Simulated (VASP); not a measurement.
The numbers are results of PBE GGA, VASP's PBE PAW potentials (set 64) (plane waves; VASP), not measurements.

VASP ran on this input.

File KPOINTS:
```
Automatic mesh
0
Gamma
7 7 7
```

INCAR:
```
! general
SYSTEM   =  Ge
PREC     =  Accurate
ENCUT    =  800   ! plane-wave cut-off (eV)
LREAL    =  .FALSE.
LASPH    =  .TRUE.   ! aspherical one-centre terms

! electronic loop
EDIFF    =  1E-6
NELM     =  100
ALGO     =  Normal   ! blocked Davidson
LMAXMIX  =  4   ! l cut-off of mixed one-centre charges

! smearing
ISMEAR   =  0
SIGMA    =  0.05   ! width (eV)

! functional
GGA      =  PE   ! PBE

! ions
ISIF     =  2   ! forces and stress, cell fixed

! output
LWAVE    =  .FALSE.
LCHARG   =  .FALSE.
```

**POSCAR**
```
Ge
1
    0.0000000000     2.8855800000     2.8855800000
    2.8855800000     0.0000000000     2.8855800000
    2.8855800000     2.8855800000     0.0000000000
Ge
2
Direct
  0.0000000000   0.0000000000   0.0000000000
  0.2500000000   0.2500000000   0.2500000000
```

POTCAR, in this order: Ge_d (PBE.64 set). Program: vasp_std.

Output

OUTCAR:
```
 ion  position               nearest neighbor table
   1  0.000  0.000  0.000-   2 2.50   2 2.50   2 2.50   2 2.50
   2  0.250  0.250  0.250-   1 2.50   1 2.50   1 2.50   1 2.50
  LATTYP: Found a face centered cubic cell.
 ALAT       =     5.7711600000
 Subroutine PRICEL returns:
 Original cell was already a primitive cell.
 Subroutine GETGRP returns: Found 48 space group operations
The static configuration has the point symmetry T_d .
 The point group associated with its full space group is O_h .
The dynamic configuration has the point symmetry T_d .
 Subroutine INISYM returns: Found 48 space group operations
 Subroutine IBZKPT returns following result:
 Found     20 irreducible k-points:

 Following reciprocal coordinates:
            Coordinates               Weight
  0.000000  0.000000  0.000000      1.000000
  0.142857  0.000000  0.000000      8.000000
  0.285714  0.000000  0.000000      8.000000
  0.428571  0.000000  0.000000      8.000000
  0.142857  0.142857  0.000000      6.000000
  0.285714  0.142857  0.000000     24.000000
  0.428571  0.142857  0.000000     24.000000
 -0.428571  0.142857  0.000000     24.000000
 -0.285714  0.142857  0.000000     24.000000
 -0.142857  0.142857  0.000000     12.000000
  0.285714  0.285714  0.000000      6.000000
  0.428571  0.285714  0.000000     24.000000
 -0.428571  0.285714  0.000000     24.000000
 -0.285714  0.285714  0.000000     12.000000
  0.428571  0.428571  0.000000      6.000000
 -0.428571  0.428571  0.000000     12.000000
  0.428571  0.285714  0.142857     24.000000
 -0.428571  0.285714  0.142857     48.000000
 -0.428571  0.428571  0.142857     24.000000
 -0.285714  0.428571  0.142857     24.000000
   k-points           NKPTS =     20   k-points in BZ     NKDIM =     20   number of bands    NBANDS=     18
   number of dos      NEDOS =    301   number of ions     NIONS =      2
   total plane-waves  NPLWV =  64000
...
```

File OSZICAR:
```
       N       E                     dE             d eps       ncg     rms          rms(c)
DAV:   1     0.186323770815E+03    0.18632E+03   -0.19280E+04   730   0.520E+03
DAV:   2     0.158875992696E+02   -0.17044E+03   -0.16728E+03   720   0.647E+02
DAV:   3    -0.822084929105E+01   -0.24108E+02   -0.23796E+02   788   0.167E+02
DAV:   4    -0.907220288981E+01   -0.85135E+00   -0.84747E+00   842   0.345E+01
DAV:   5    -0.908700868450E+01   -0.14806E-01   -0.14798E-01   808   0.462E+00    0.297E+00
DAV:   6    -0.904113185190E+01    0.45877E-01   -0.21534E-02   772   0.177E+00    0.178E+00
DAV:   7    -0.901387750184E+01    0.27254E-01   -0.50768E-02   766   0.238E+00    0.155E-01
DAV:   8    -0.901561975837E+01   -0.17423E-02   -0.68789E-03   836   0.137E+00    0.580E-02
DAV:   9    -0.901564019015E+01   -0.20432E-04   -0.29584E-04   938   0.349E-01    0.196E-02
DAV:  10    -0.901567977128E+01   -0.39581E-04   -0.11867E-04   766   0.154E-01    0.572E-03
DAV:  11    -0.901568115852E+01   -0.13872E-05   -0.10623E-05   910   0.645E-02    0.213E-03
DAV:  12    -0.901568141468E+01   -0.25616E-06   -0.63666E-07   570   0.115E-02
   1 F= -.90156814E+01 E0= -.90154483E+01  d E =-.466200E-03
```

OUTCAR:
```
------------------------ aborting loop because EDIFF is reached ----------------------------------------
  FORCE on cell =-STRESS in cart. coord.  units (eV):
  Direction    XX          YY          ZZ          XY          YZ          ZX
  --------------------------------------------------------------------------------------
  Total       -0.0881878     -0.0881878     -0.0881878     -0.0000000      0.0000000      0.0000000
  in kB       -2.9402868     -2.9402868     -2.9402868     -0.0000000      0.0000000      0.0000000
  external PRESSURE =      -2.9402868 kB  Pullay stress =       0.0000000 kB
  volume of cell :       48.05
      direct lattice vectors                 reciprocal lattice vectors
     0.000000000  2.885580000  2.885580000    -0.173275390  0.173275390  0.173275390
     2.885580000  0.000000000  2.885580000     0.173275390 -0.173275390  0.173275390
     2.885580000  2.885580000  0.000000000     0.173275390  0.173275390 -0.173275390
 POSITION                                       TOTAL-FORCE (eV/Angst)
 -----------------------------------------------------------------------------------
      0.00000      0.00000      0.00000        -0.000000     -0.000000     -0.000000
      1.44279      1.44279      1.44279         0.000000      0.000000      0.000000
 -----------------------------------------------------------------------------------
    total drift:                               -0.000000     -0.000000      0.000000
  FREE ENERGIE OF THE ION-ELECTRON SYSTEM (eV)
  ---------------------------------------------------
  free  energy   TOTEN  =        -9.0156814147 eV

  energy  without entropy=       -9.0152152148  energy(sigma->0) =       -9.01544831
```
(Selected blocks of OUTCAR.)

OUTCAR:
```
 val. band max:        4.0520534437   @ k =   0.1429   0.0000   0.0000

 cond. band min:       4.4348916033   @ k =   0.0000   0.0000   0.0000


 Fermi energy:         4.4332857997

 k-point     1 :       0.0000    0.0000    0.0000
  band No.  band energies     occupation
      1     -20.3042      2.00000
      2     -20.3042      2.00000
      3     -20.3042      2.00000
      4     -20.2725      2.00000
      5     -20.2725      2.00000
      6     -20.0919      2.00000
      7     -20.0919      2.00000
      8     -20.0919      2.00000
      9     -20.0833      2.00000
     10     -20.0833      2.00000
     11      -7.8979      2.00000
     12       3.9375      2.00000
     13       4.4349      0.96377
     14       4.4349      0.96374
     15       4.4349      0.96374
     16       6.9596      0.00000
     17       6.9596      0.00000
     18       6.9596      0.00000

 k-point     2 :       0.1429    0.0000    0.0000
  band No.  band energies     occupation
      1     -20.3124      2.00000
      2     -20.3124      2.00000
      3     -20.3013      2.00000
      4     -20.2608      2.00000
      5     -20.2608      2.00000
      6     -20.1052      2.00000
      7     -20.1052      2.00000
      8     -20.0951      2.00000
      9     -20.0720      2.00000
     10     -20.0720      2.00000
     11      -7.6639      2.00000
     12       1.6563      2.00000
     13       4.0521      2.00000
     14       4.0521      2.00000
     15       5.2095      0.00000
     16       7.4764      0.00000
     17       7.4764      0.00000
     18       7.9969      0.00000

 k-point     3 :       0.2857    0.0000    0.0000
  band No.  band energies     occupation
      1     -20.3214      2.00000
      2     -20.3214      2.00000
      3     -20.2948      2.00000
      4     -20.2450      2.00000
      5     -20.2450      2.00000
      6     -20.1179      2.00000
      7     -20.1179      2.00000
      8     -20.1026      2.00000
      9     -20.0626      2.00000
...
```

The compound is Ge in the diamond structure. The cell was not relaxed at this level. The band edges printed above are not a gap: the threefold level at Γ (4.4349 eV) is partly filled, so PBE makes Ge gapless here, while real germanium is a semiconductor. The run is one of a series of settings (ENCUT = 800 against the base run), some of them coarse on purpose.
